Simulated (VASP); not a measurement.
VASP runs on PbTe (rock salt) share one base input (PBE GGA, plane waves, VASP's PBE PAW potentials (set 64)) and change the settings named in each case.

**INCAR**
```
SYSTEM = PbTe
PREC = Accurate; ENCUT = 400; LREAL = .FALSE.
LASPH = .TRUE.
EDIFF = 1E-6; NELM = 100; ALGO = Normal
LMAXMIX = 4
ISMEAR = 0; SIGMA = 0.05
GGA = PE
ISIF = 2
LWAVE = .FALSE.; LCHARG = .FALSE.
```

POSCAR:
```
PbTe
1
    0.0000000000     3.2300000000     3.2300000000
    3.2300000000     0.0000000000     3.2300000000
    3.2300000000     3.2300000000     0.0000000000
Te Pb
1 1
Direct
  0.5000000000   0.5000000000   0.5000000000
  0.0000000000   0.0000000000   0.0000000000
```

### KPOINTS
```
K-points
0
gamma
  7 7 7
```

POTCAR, in this order: Te Pb_d (PBE.64 set). Program: vasp_std.

```tsv
change	E(σ→0) (eV/atom)	pressure (GPa)	plane waves
base run	-3.7509	2.09	1243
PREC = Low	-3.7523	2.12	1243
PREC = Normal	-3.7509	2.09	1243
PREC = Single	-3.7511	2.09	1243
ADDGRID = .TRUE.	-3.7509	2.09	1243
LASPH = .FALSE.	-3.7509	2.09	1243
LREAL = Auto	-3.7506	2.06	1243
```

The compound is PbTe in the rock salt structure. The cell was not relaxed at this level.
